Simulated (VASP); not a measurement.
All values below come from PBE GGA, VASP's PBE PAW potentials (set 64) (plane waves; VASP).

Input for VASP

INCAR:
```
! general
SYSTEM  = ZnCu2GeS4
PREC    = Accurate
ENCUT   = 300
LREAL   = .False.
LASPH   = .True.

! electronic loop
EDIFF   = 1E-6
NELM    = 100
ALGO    = Normal
LMAXMIX = 4

! smearing
ISMEAR  = -1
SIGMA   = 0.1

! functional
GGA     = PE

! ions
ISIF    = 2

! output
LWAVE   = .False.
LCHARG  = .False.
```

File POSCAR:
```
ZnCu2GeS4
1
   -2.7011540000     2.7011540000     5.4107700000
    2.7011540000    -2.7011540000     5.4107700000
    2.7011540000     2.7011540000    -5.4107700000
Cu Zn Ge S
2 1 1 4
Direct
  0.0000000000   0.0000000000   0.0000000000
  0.7500000000   0.2500000000   0.5000000000
  0.2500000000   0.7500000000   0.5000000000
  0.5000000000   0.5000000000   0.0000000000
  0.6290000000   0.6280000000   0.5130000000
  0.1150000000   0.1160000000   0.4870000000
  0.3720000000   0.8850000000   0.0010000000
  0.8840000000   0.3710000000   0.9990000000
```

### KPOINTS
```
Automatic mesh
0
Gamma
4 4 4
0 0 0
```

POTCAR, in this order: Cu Zn Ge_d S (PBE.64 set). Program: vasp_std.

The resulting files:

### OUTCAR
```
 ion  position               nearest neighbor table
   1  0.000  0.000  0.000-   6 2.32   7 2.32   8 2.32   5 2.32
   2  0.750  0.250  0.500-   5 2.32   6 2.32   7 2.32   8 2.32
   3  0.250  0.750  0.500-   7 2.33   5 2.33   6 2.33   8 2.33
   4  0.500  0.500  0.000-   6 2.40   7 2.40   8 2.40   5 2.40
   5  0.629  0.628  0.513-   2 2.32   1 2.32   3 2.33   4 2.40
   6  0.115  0.116  0.487-   2 2.32   1 2.32   3 2.33   4 2.40
   7  0.372  0.885  0.001-   2 2.32   1 2.32   3 2.33   4 2.40
   8  0.884  0.371  0.999-   2 2.32   1 2.32   3 2.33   4 2.40
  LATTYP: Found a body centered tetragonal cell.
 ALAT       =     5.4023080000
 C/A-ratio  =     2.0031327351
 Subroutine PRICEL returns:
 Original cell was already a primitive cell.
 Subroutine GETGRP returns: Found  4 space group operations
The static configuration has the point symmetry S_4 .
The dynamic configuration has the point symmetry S_4 .
 Subroutine INISYM returns: Found  4 space group operations
 Subroutine IBZKPT returns following result:
 Found     14 irreducible k-points:

 Following reciprocal coordinates:
            Coordinates               Weight
  0.000000  0.000000  0.000000      1.000000
  0.250000  0.000000 -0.000000      8.000000
...
```

**OSZICAR**
```
       N       E                     dE             d eps       ncg     rms          rms(c)
DAV:   1     0.587034324084E+03    0.58703E+03   -0.23687E+04  1358   0.184E+03
DAV:   2     0.671165037082E+02   -0.51992E+03   -0.50406E+03  1204   0.514E+02
DAV:   3    -0.288504034616E+02   -0.95967E+02   -0.94132E+02  1578   0.178E+02
DAV:   4    -0.353569096024E+02   -0.65065E+01   -0.64102E+01  1552   0.508E+01
DAV:   5    -0.356980615846E+02   -0.34115E+00   -0.34074E+00  1792   0.117E+01    0.193E+01
DAV:   6    -0.372325540226E+02   -0.15345E+01   -0.61337E+01  1789   0.120E+02    0.148E+01
DAV:   7    -0.328786466795E+02    0.43539E+01   -0.15035E+01  1560   0.103E+02    0.853E+00
DAV:   8    -0.332607351402E+02   -0.38209E+00   -0.95777E+00  1904   0.436E+01    0.577E+00
DAV:   9    -0.330868706852E+02    0.17386E+00   -0.37407E+00  1693   0.314E+01    0.206E+00
DAV:  10    -0.330116297003E+02    0.75241E-01   -0.37699E-01  1704   0.129E+01    0.466E-01
DAV:  11    -0.330164390065E+02   -0.48093E-02   -0.66392E-02  1912   0.292E+00    0.455E-01
DAV:  12    -0.330169082133E+02   -0.46921E-03   -0.63086E-03  1896   0.164E+00    0.194E-01
DAV:  13    -0.330174827098E+02   -0.57450E-03   -0.22598E-03  1760   0.588E-01    0.191E-01
DAV:  14    -0.330169128992E+02    0.56981E-03   -0.15028E-03  1768   0.692E-01    0.749E-02
DAV:  15    -0.330168945103E+02    0.18389E-04   -0.49494E-04  1936   0.210E-01    0.203E-02
DAV:  16    -0.330168934609E+02    0.10494E-05   -0.47567E-05  1656   0.649E-02    0.112E-02
DAV:  17    -0.330168939034E+02   -0.44252E-06   -0.51740E-06  1296   0.374E-02
   1 F= -.33016894E+02 E0= -.33004033E+02  d E =-.257225E-01
```

**OUTCAR**
```
------------------------ aborting loop because EDIFF is reached ----------------------------------------
  FORCE on cell =-STRESS in cart. coord.  units (eV):
  Direction    XX          YY          ZZ          XY          YZ          ZX
  --------------------------------------------------------------------------------------
  Total       -2.5750448     -2.5750448     -2.9371070      0.0000000      0.0000000      0.0000000
  in kB      -26.1262824    -26.1262824    -29.7997482      0.0000001      0.0000000      0.0000000
  external PRESSURE =     -27.3507710 kB  Pullay stress =       0.0000000 kB
  volume of cell :      157.91
      direct lattice vectors                 reciprocal lattice vectors
    -2.701154000  2.701154000  5.410770000     0.000000000  0.185106069  0.092408289
     2.701154000 -2.701154000  5.410770000     0.185106069  0.000000000  0.092408289
     2.701154000  2.701154000 -5.410770000     0.185106069  0.185106069  0.000000000
  FREE ENERGIE OF THE ION-ELECTRON SYSTEM (eV)
  ---------------------------------------------------
  free  energy   TOTEN  =       -33.0168939034 eV

  energy  without entropy=      -32.9911713559  energy(sigma->0) =      -33.00403263
```
(Selected blocks of OUTCAR.)

At this cut-off the stress carries a Pulay error, which pulls relaxed volumes low.

The structure was generated: ZnCu2GeS4 was put into an ordered model structure, which need not be its known phase. The cell was not relaxed at this level. The k-mesh is coarse (spacing up to 0.41 per Å, 2π included), so the numbers may not be converged in it.
